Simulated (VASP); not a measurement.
Output of a VASP run:

### OSZICAR
```
       N       E                     dE             d eps       ncg     rms          rms(c)
DAV:   1     0.735672157507E+02    0.73567E+02   -0.79453E+03  3190   0.130E+03
DAV:   2    -0.255685842180E+02   -0.99136E+02   -0.95182E+02  3619   0.311E+02
DAV:   3    -0.286044815594E+02   -0.30359E+01   -0.29715E+01  4097   0.495E+01
DAV:   4    -0.286451086175E+02   -0.40627E-01   -0.40340E-01  3713   0.503E+00
DAV:   5    -0.286458034212E+02   -0.69480E-03   -0.69322E-03  3986   0.506E-01    0.318E+01
DAV:   6    -0.676358412320E+01    0.21882E+02   -0.19128E+01  3550   0.565E+01    0.925E+00
DAV:   7    -0.731205052434E+01   -0.54847E+00   -0.11037E+00  3397   0.125E+01    0.513E+00
DAV:   8    -0.725352815420E+01    0.58522E-01   -0.41230E-01  3445   0.638E+00    0.146E+00
DAV:   9    -0.730470110928E+01   -0.51173E-01   -0.72212E-02  3332   0.321E+00    0.220E-01
DAV:  10    -0.736544673324E+01   -0.60746E-01   -0.10366E-01  3260   0.393E+00    0.295E-01
DAV:  11    -0.736901806141E+01   -0.35713E-02   -0.37162E-03  3658   0.786E-01    0.253E-01
DAV:  12    -0.737271952246E+01   -0.37015E-02   -0.13917E-03  3417   0.399E-01    0.160E-01
DAV:  13    -0.737634668860E+01   -0.36272E-02   -0.84479E-04  3344   0.294E-01    0.661E-02
DAV:  14    -0.737798855602E+01   -0.16419E-02   -0.81761E-04  3276   0.359E-01    0.211E-02
DAV:  15    -0.737813201558E+01   -0.14346E-03   -0.11061E-04  3439   0.139E-01    0.899E-03
DAV:  16    -0.737812613795E+01    0.58776E-05   -0.57239E-06  3650   0.262E-02    0.362E-03
DAV:  17    -0.737813030817E+01   -0.41702E-05   -0.75824E-06  3232   0.365E-02    0.163E-03
DAV:  18    -0.737813053701E+01   -0.22883E-06   -0.29363E-07  3391   0.704E-03    0.101E-03
DAV:  19    -0.737813149975E+01   -0.96274E-06   -0.96061E-08  1787   0.270E-03    0.307E-04
DAV:  20    -0.737813133573E+01    0.16402E-06   -0.13484E-08  1634   0.169E-03    0.115E-04
DAV:  21    -0.737813133339E+01    0.23383E-08   -0.27825E-09  1631   0.583E-04
   1 F= -.73781313E+01 E0= -.73781313E+01  d E =0.000000E+00
       N       E                     dE             ncg
```

OUTCAR:
```
------------------------ aborting loop because EDIFF is reached ----------------------------------------
  FORCE on cell =-STRESS in cart. coord.  units (eV):
  Direction    XX          YY          ZZ          XY          YZ          ZX
  --------------------------------------------------------------------------------------
  Total        0.0008185      0.0008185      0.0008185     -0.0000000      0.0000000      0.0000000
  in kB        0.0596203      0.0596203      0.0596203     -0.0000000      0.0000000      0.0000000
  external PRESSURE =       0.0596203 kB  Pullay stress =       0.0000000 kB
  volume of cell :       21.99
      direct lattice vectors                 reciprocal lattice vectors
     0.000000000  2.223805209  2.223805209    -0.224839837  0.224839837  0.224839837
     2.223805209  0.000000000  2.223805209     0.224839837 -0.224839837  0.224839837
     2.223805209  2.223805209  0.000000000     0.224839837  0.224839837 -0.224839837
 POSITION                                       TOTAL-FORCE (eV/Angst)
 -----------------------------------------------------------------------------------
      0.00000      0.00000      0.00000         0.000000     -0.000000     -0.000000
      2.22381      2.22381      2.22381        -0.000000      0.000000      0.000000
 -----------------------------------------------------------------------------------
    total drift:                                0.000000     -0.000000     -0.000000
  FREE ENERGIE OF THE ION-ELECTRON SYSTEM (eV)
  ---------------------------------------------------
  free  energy   TOTEN  =        -7.3781313334 eV

  energy  without entropy=       -7.3781313334  energy(sigma->0) =       -7.37813133

 total charge

# of ion       s       p       d       tot
------------------------------------------
    1        0.279   6.276   2.411   8.965
    2        0.879   1.579   0.000   2.459
--------------------------------------------------
tot          1.158   7.855   2.411  11.424
```
(Selected blocks of OUTCAR.)

### POSCAR
```
TaC
1
   -0.0000000000     2.2238052094     2.2238052094
    2.2238052094     0.0000000000     2.2238052094
    2.2238052094     2.2238052094     0.0000000000
Ta C
1 1
Direct
  0.0000000000   0.0000000000   0.0000000000
  0.5000000000   0.5000000000   0.5000000000
```

### Question
Write an INCAR and KPOINTS that could have produced this output.

### Answer
This is not unique; one that fits is the input of the run itself, MS2 meta-GGA, plane waves, VASP's PBE PAW potentials (set 64).

### KPOINTS_OPT
```
k-points along high-symmetry lines
10
Line-mode
Reciprocal
  0.000000   0.000000   0.000000 ! GAMMA
  0.500000   0.000000   0.500000 ! X

  0.500000   0.000000   0.500000 ! X
  0.625000   0.250000   0.625000 ! U

  0.375000   0.375000   0.750000 ! K
  0.000000   0.000000   0.000000 ! GAMMA

  0.000000   0.000000   0.000000 ! GAMMA
  0.500000   0.500000   0.500000 ! L

  0.500000   0.500000   0.500000 ! L
  0.500000   0.250000   0.750000 ! W

  0.500000   0.250000   0.750000 ! W
  0.500000   0.000000   0.500000 ! X
```

File KPOINTS:
```
Automatic mesh
0
Gamma
16 16 16
0 0 0
```

### INCAR
```
LORBIT = 11
LMAXMIX = 6   # l cut-off of mixed one-centre charges
LMIXTAU = .True.
LASPH = .True.
PREC = Accurate
LREAL = .False.
ISMEAR = -5   # tetrahedra, Bloechl
NEDOS = 601   # DOS grid
LWAVE = .False.
LCHARG = .False.
ENCUT = 520   # plane-wave cut-off (eV)
ALGO = Normal
METAGGA = MS2
SYSTEM = TaC
NELM = 100
EDIFF = 1E-7   # SCF stop (eV)
ISIF = 2
```

POTCAR, in this order: Ta_pv C (PBE.64 set). Program: vasp_std.

For a metal the tetrahedron method with Blöchl corrections gives inexact stress and forces.

The compound is TaC in the rock salt structure. It was relaxed first. The electron count is odd and the run is not spin-polarised, which forces a metal.
